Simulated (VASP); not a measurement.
```xyz
18
Lattice="3.2200 0.0000 0.0000 0.0000 6.7462 0.0000 0.0000 0.0000 25.2153" Properties=species:S:1:pos:R:3 pbc="T T T"
O      0.0000     3.3731     7.9325
O      0.0000     0.0000    11.3056
O      1.6100     5.4442     9.2345
O      1.6100     1.3020     9.2345
O      0.0000     3.3731    10.5365
O      0.0000     3.3731    14.6787
O      1.6100     2.0711    12.6076
O      1.6100     4.6751    12.6076
O      0.0000     0.0000    13.9096
O      1.6100     5.4442    15.9807
O      1.6100     1.3020    15.9807
O      0.0000     3.3731    17.2828
Sn     0.0000     0.0000     9.2345
Sn     1.6100     3.3731     9.2345
Sn     0.0000     3.3731    12.6076
Sn     1.6100     0.0000    12.6076
Sn     0.0000     0.0000    15.9807
Sn     1.6100     3.3731    15.9807
```

These are PBEsol GGA, VASP's PBE PAW potentials (set 64) (plane waves; VASP) values and carry that method's errors. Settings: PREC = Normal, LREAL = Auto, EDIFF = 1E-5, 450 eV cut-off, 6×3×1 Γ-centred mesh, Gaussian smearing of 0.050 eV, potentials O Sn_d.

The cell is held fixed and only the ions move. At this cut-off the printed pressures carry a Pulay error.

Q: The ions are relaxed. Predict the relaxed structure.

A: 
```xyz
18
Lattice="3.2200 0.0000 0.0000 0.0000 6.7462 0.0000 0.0000 0.0000 25.2153" Properties=species:S:1:pos:R:3 pbc="T T T"
O      3.2200     3.3731     7.9073
O      0.0000     0.0000    11.3025
O      1.6100     5.4958     9.0470
O      1.6100     1.2505     9.0470
O      0.0000     3.3731    10.5399
O      0.0000     3.3731    14.6754
O      1.6100     2.0372    12.6076
O      1.6100     4.7091    12.6076
O      0.0000     0.0000    13.9128
O      1.6100     5.4958    16.1682
O      1.6100     1.2505    16.1682
O      0.0000     3.3731    17.3079
Sn     3.2200     0.0000     9.3005
Sn     1.6100     3.3731     9.0878
Sn     0.0000     3.3731    12.6076
Sn     1.6100     0.0000    12.6076
Sn     3.2200     6.7462    15.9147
Sn     1.6100     3.3731    16.1275
```

Q: How much energy does the relaxation gain?

A: The energy (σ→0) changes by -47.7 meV/atom, in 15 ionic steps.

```
step  E(σ→0) (eV)  max force (eV/Å)  pressure (GPa)  volume (Å³)
----  -----------  ----------------  --------------  -----------
1       -114.8974             2.398           -0.70       547.74
2       -115.4640             1.197            0.24       547.74
3       -115.5233             0.732           -0.12       547.74
4       -115.6548             0.355            0.04       547.74
5       -115.6627             0.396            0.11       547.74
6       -115.6873             0.478           -0.01       547.74
7       -115.6873             0.481           -0.01       547.74
8       -115.7103             0.308           -0.18       547.74
9       -115.7134             0.476           -0.26       547.74
10      -115.7289             0.384           -0.40       547.74
11      -115.7523             0.158           -0.74       547.74
12      -115.7541             0.135           -0.85       547.74
13      -115.7562             0.033           -0.87       547.74
14      -115.7563             0.033           -0.87       547.74
15      -115.7564             0.014           -0.87       547.74
```

The cell is a thin slab with vacuum, built from SnO2 (rutile): (110) face.
